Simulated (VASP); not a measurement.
All values below come from optB88-vdW, VASP's PBE PAW potentials (set 64) (plane waves; VASP).

A VASP calculation is set up with these files.

POSCAR:
```
Mg3Sb2
1
    2.2912378602    -3.9685405472     0.0000000000
    2.2912378602     3.9685405472     0.0000000000
    0.0000000000     0.0000000000     7.2716587536
Mg Sb
3 2
Direct
  0.0000000000   0.0000000000   0.0000000000
  0.3333330000   0.6666670000   0.6325152911
  0.6666670000   0.3333330000   0.3674847089
  0.3333330000   0.6666670000   0.2270917473
  0.6666670000   0.3333330000   0.7729082527
```

**INCAR**
```
SYSTEM = Mg3Sb2
PREC = Accurate; ENCUT = 520; LREAL = .False.
LASPH = .True.; ICHARG = 11
EDIFF = 1E-7; NELM = 100; ALGO = Normal
LMAXMIX = 4
ISMEAR = 0; SIGMA = 0.05
GGA = BO; LUSE_VDW = .True.; AGGAC = 0.0
PARAM1 = 0.1833333333; PARAM2 = 0.22
LWAVE = .False.; LCHARG = .False.; LORBIT = 11
```

File KPOINTS:
```
k-points along high-symmetry lines
10
Line-mode
Reciprocal
  0.000000   0.000000   0.000000 ! GAMMA
  0.500000  -0.000000   0.000000 ! M

  0.500000  -0.000000   0.000000 ! M
  0.333333   0.333333   0.000000 ! K

  0.333333   0.333333   0.000000 ! K
  0.000000   0.000000   0.000000 ! GAMMA

  0.000000   0.000000   0.000000 ! GAMMA
  0.000000   0.000000   0.500000 ! A

  0.000000   0.000000   0.500000 ! A
  0.500000  -0.000000   0.500000 ! L

  0.500000  -0.000000   0.500000 ! L
  0.333333   0.333333   0.500000 ! H

  0.333333   0.333333   0.500000 ! H
  0.000000   0.000000   0.500000 ! A

  0.500000  -0.000000   0.500000 ! L
  0.500000  -0.000000   0.000000 ! M

  0.333333   0.333333   0.500000 ! H
  0.333333   0.333333   0.000000 ! K
```

POTCAR, in this order: Mg Sb (PBE.64 set). Program: vasp_std. Read from the step before: CHGCAR.

Output

File OSZICAR:
```
       N       E                     dE             d eps       ncg     rms          rms(c)
DAV:   1     0.559677593996E+02    0.55968E+02   -0.52029E+03  2160   0.100E+03
DAV:   2    -0.129537664658E+01   -0.57263E+02   -0.53152E+02  2696   0.136E+02
DAV:   3    -0.517866594062E+01   -0.38833E+01   -0.35449E+01  2800   0.354E+01
DAV:   4    -0.526831119380E+01   -0.89645E-01   -0.89277E-01  2516   0.543E+00
DAV:   5    -0.526959812054E+01   -0.12869E-02   -0.12867E-02  2580   0.825E-01
DAV:   6    -0.526963175738E+01   -0.33637E-04   -0.33636E-04  2564   0.124E-01
DAV:   7    -0.526963295943E+01   -0.12021E-05   -0.12025E-05  2592   0.227E-02
DAV:   8    -0.526963300932E+01   -0.49884E-07   -0.49388E-07  2532   0.410E-03
   1 F= -.52696330E+01 E0= -.52696329E+01  d E =-.282873E-06
```

File OUTCAR:
```
 val. band max:        4.2842661738   @ k =   0.0000   0.0000   0.0000

 cond. band min:       4.5717160504   @ k =   0.5000   0.0000   0.3333



 k-point     1 :       0.0000    0.0000    0.0000
  band No.  band energies     occupation
      1      -5.9432      2.00000
      2      -4.7529      2.00000
      3      -0.5222      2.00000
      4       3.2416      2.00000
      5       3.2416      2.00000
      6       3.9164      2.00000
      7       3.9164      2.00000
      8       4.2843      1.99997
      9       5.4008      0.00000
     10       5.6166      0.00000
     11       7.4400      0.00000
     12       7.4400      0.00000

 k-point     2 :       0.0556    0.0000    0.0000
  band No.  band energies     occupation
      1      -5.9222      2.00000
      2      -4.7404      2.00000
      3      -0.4957      2.00000
      4       3.0076      2.00000
      5       3.1742      2.00000
      6       3.6695      2.00000
      7       3.9228      2.00000
      8       4.2585      2.00000
      9       5.6592      0.00000
     10       5.8210      0.00000
     11       7.2570      0.00000
     12       7.4887      0.00000

 k-point     3 :       0.1111    0.0000    0.0000
  band No.  band energies     occupation
      1      -5.8601      2.00000
      2      -4.7043      2.00000
      3      -0.4165      2.00000
      4       2.4836      2.00000
      5       3.0102      2.00000
      6       3.1783      2.00000
      7       3.9144      2.00000
      8       4.1764      2.00000
      9       6.1185      0.00000
     10       6.1675      0.00000
     11       7.0398      0.00000
     12       7.6238      0.00000

 k-point     4 :       0.1667    0.0000    0.0000
  band No.  band energies     occupation
      1      -5.7591      2.00000
      2      -4.6492      2.00000
      3      -0.2860      2.00000
      4       1.8821      2.00000
      5       2.6419      2.00000
      6       2.8083      2.00000
      7       3.8635      2.00000
...
```

The density is held fixed in this step, so its total energy and stress have no physical meaning. Unless said otherwise, spin-orbit coupling is left out, though it shifts the bands of the heavy elements here.

The compound is Mg3Sb2 in the a-la2o3 structure. It was relaxed first.
